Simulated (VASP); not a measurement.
Computed with PBE GGA, VASP's PBE PAW potentials (set 64) (plane waves; VASP).

Input for VASP

### INCAR
```
ENCUT = 400   # plane-wave cut-off (eV)
NELM = 100
EDIFF = 1E-6   # SCF stop (eV)
LASPH = .True.
ALGO = Normal
NELMIN = 4
DIPOL = 0.5 0.5 0.5
IDIPOL = 3
LWAVE = .False.
SYSTEM = Cu16Si
LMAXMIX = 4   # l cut-off of mixed one-centre charges
LVHAR = .True.
ISMEAR = 1   # Methfessel-Paxton
LCHARG = .False.
LORBIT = 11   # lm-projected
PREC = Normal
SIGMA = 0.1
LREAL = .False.
GGA = PE
LDIPOL = .True.
```

### KPOINTS
```
Automatic mesh
0
Gamma
6 6 1
0 0 0
```

File POSCAR:
```
Cu16Si
1
    5.1357214723     0.0000000000     0.0000000000
    2.5678602332     4.4476652414     0.0000000000
    0.0000000000     0.0000000000    20.3733409520
Cu Si
16 1
Direct
  0.0004217979   0.9997761148   0.3466207269
  0.4998020873   0.9997761148   0.3466207269
  0.0005806867   0.4988386265   0.3465101448
  0.5006108265   0.4987783470   0.3460484927
  0.1664215283   0.1671579434   0.4492285988
  0.6664465122   0.1671079757   0.4488654926
  0.1686532962   0.6653284333   0.4484981537
  0.6660192704   0.6653284333   0.4484981537
  0.8305517345   0.3373250171   0.5522867212
  0.3321222483   0.3373250171   0.5522867212
  0.8356073906   0.8287842188   0.5484467789
  0.3342783457   0.8314423086   0.5506178773
  0.9835786507   0.9970876464   0.6489214040
  0.5193337029   0.9970876464   0.6489214040
  0.0116265561   0.4767468879   0.6625454859
  0.4895612660   0.5208774680   0.6632714061
  0.2443840996   0.0112318008   0.7361667113
```

POTCAR, in this order: Cu Si (PBE.64 set). Program: vasp_std. Read from the step before: WAVECAR.

What VASP printed:

OSZICAR:
```
       N       E                     dE             d eps       ncg     rms          rms(c)
DAV:   1    -0.606222811892E+02   -0.60622E+02   -0.20451E-03  5508   0.668E-01    0.873E-02
DAV:   2    -0.606358988988E+02   -0.13618E-01   -0.97940E-02  3720   0.555E+00    0.552E-01
DAV:   3    -0.606218037687E+02    0.14095E-01   -0.69849E-02  3448   0.498E+00    0.338E-02
DAV:   4    -0.606218534004E+02   -0.49632E-04   -0.16146E-04  3600   0.393E-01    0.841E-03
DAV:   5    -0.606218605890E+02   -0.71886E-05   -0.58391E-05  3464   0.106E-01    0.308E-03
DAV:   6    -0.606218618352E+02   -0.12462E-05   -0.12194E-05  3008   0.370E-02    0.175E-03
DAV:   7    -0.606218619961E+02   -0.16097E-06   -0.12110E-06  1760   0.185E-02
   1 F= -.60621862E+02 E0= -.60619299E+02  d E =-.768835E-02
```

### OUTCAR
```
------------------------ aborting loop because EDIFF is reached ----------------------------------------
  FORCE on cell =-STRESS in cart. coord.  units (eV):
  Direction    XX          YY          ZZ          XY          YZ          ZX
  --------------------------------------------------------------------------------------
  Total       -1.6273997     -5.8961747     -1.1417767      0.0000007      0.2041656     -0.0000000
  in kB       -5.6028500    -20.2994896     -3.9309358      0.0000023      0.7029060     -0.0000001
  external PRESSURE =      -9.9444251 kB  Pullay stress =       0.0000000 kB
  volume of cell :      465.37
      direct lattice vectors                 reciprocal lattice vectors
     5.135721472  0.000000000  0.000000000     0.194714609 -0.112418511  0.000000000
     2.567860233  4.447665241  0.000000000     0.000000000  0.224837065  0.000000000
     0.000000000  0.000000000 20.373340952     0.000000000  0.000000000  0.049083751
 POSITION                                       TOTAL-FORCE (eV/Angst)
 -----------------------------------------------------------------------------------
      2.56945      4.44667      7.06182         0.005728      0.000507      0.005961
      5.13413      4.44667      7.06182        -0.005728      0.000507      0.005961
      1.28393      2.21867      7.05957         0.000000     -0.003637     -0.009612
      3.85179      2.21840      7.05016         0.000000     -0.015232     -0.023918
      1.28393      0.74346      9.15229         0.000000     -0.005850      0.042200
      3.85179      0.74324      9.14489        -0.000000      0.014095      0.023447
      2.57463      2.95916      9.13741        -0.003899     -0.009312     -0.009155
      5.12896      2.95916      9.13741         0.003899     -0.009312     -0.009155
      5.13169      1.50031     11.25193        -0.007209      0.018145      0.026032
      2.57189      1.50031     11.25193         0.007209      0.018145      0.026032
      6.41965      3.68615     11.17369         0.000000     -0.001578     -0.026236
      3.85179      3.69798     11.21793        -0.000000      0.001203     -0.051712
      7.61177      4.43471     13.22070         0.012201     -0.032484     -0.013201
      5.22753      4.43471     13.22070        -0.012201     -0.032484     -0.013201
      1.28393      2.12041     13.49827        -0.000000      0.060469     -0.018067
      3.85179      2.31669     13.51305         0.000000     -0.071517      0.020870
      1.28393      0.04996     14.99818        -0.000000      0.068335      0.023755
 -----------------------------------------------------------------------------------
    total drift:                                0.000025     -0.007798      0.028213
  FREE ENERGIE OF THE ION-ELECTRON SYSTEM (eV)
  ---------------------------------------------------
  free  energy   TOTEN  =       -60.6218619961 eV

  energy  without entropy=      -60.6141736431  energy(sigma->0) =      -60.61929921

 total charge

# of ion       s       p       d       tot
------------------------------------------
    1        0.449   0.285   9.185   9.919
    2        0.449   0.285   9.185   9.919
    3        0.449   0.288   9.181   9.918
    4        0.450   0.287   9.182   9.919
    5        0.435   0.367   9.181   9.984
    6        0.438   0.368   9.179   9.986
    7        0.442   0.371   9.181   9.994
    8        0.442   0.371   9.181   9.994
    9        0.441   0.361   9.173   9.975
   10        0.441   0.361   9.173   9.975
   11        0.463   0.382   9.170  10.014
   12        0.442   0.373   9.175   9.989
   13        0.496   0.407   9.154  10.057
   14        0.496   0.407   9.154  10.057
   15        0.426   0.306   9.171   9.903
   16        0.417   0.297   9.179   9.893
   17        0.879   0.697   0.000   1.576
--------------------------------------------------
tot          8.053   6.213 146.804 161.070
```
(Selected blocks of OUTCAR.)

OUTCAR:
```
 val. band max:        0.6996008048   @ k =   0.5000   0.0000   0.0000

 cond. band min:       0.7207899221   @ k =   0.5000   0.0000   0.0000


 Fermi energy:         0.7147863618

 k-point     1 :       0.0000    0.0000    0.0000
  band No.  band energies     occupation
      1      -8.3911      2.00000
      2      -7.6602      2.00000
      3      -6.2260      2.00000
      4      -4.7390      2.00000
      5      -4.2405      2.00000
      6      -4.1043      2.00000
      7      -4.0927      2.00000
      8      -4.0440      2.00000
      9      -3.9772      2.00000
     10      -3.9278      2.00000
     11      -3.9028      2.00000
     12      -3.8037      2.00000
     13      -3.6972      2.00000
     14      -3.6418      2.00000
     15      -3.5210      2.00000
     16      -3.4941      2.00000
     17      -3.4896      2.00000
     18      -3.4610      2.00000
     19      -3.4389      2.00000
     20      -3.4163      2.00000
     21      -3.1602      2.00000
     22      -3.1055      2.00000
     23      -3.1045      2.00000
     24      -2.7042      2.00000
     25      -2.6284      2.00000
     26      -2.6047      2.00000
     27      -2.5618      2.00000
     28      -2.4299      2.00000
     29      -2.3429      2.00000
     30      -2.3372      2.00000
     31      -2.3320      2.00000
     32      -2.2995      2.00000
     33      -2.2726      2.00000
     34      -2.2457      2.00000
     35      -2.2210      2.00000
     36      -2.1916      2.00000
     37      -2.1766      2.00000
     38      -2.1629      2.00000
     39      -2.1611      2.00000
     40      -2.1036      2.00000
     41      -2.0906      2.00000
     42      -2.0737      2.00000
     43      -2.0161      2.00000
     44      -1.9636      2.00000
     45      -1.9351      2.00000
     46      -1.9219      2.00000
     47      -1.9146      2.00000
     48      -1.8529      2.00000
     49      -1.8317      2.00000
     50      -1.7527      2.00000
     51      -1.7294      2.00000
...
```

This is a static run, and its SCF cycle converged. The geometry is not fully relaxed: forces of up to about 0.07 eV/Å remain. The slab is a metal, so the printed band edges are only levels of the k-mesh next to the Fermi energy, not a gap.

The cell is a thin slab with vacuum, built from Cu (fcc): (111) face, Si adsorbed.
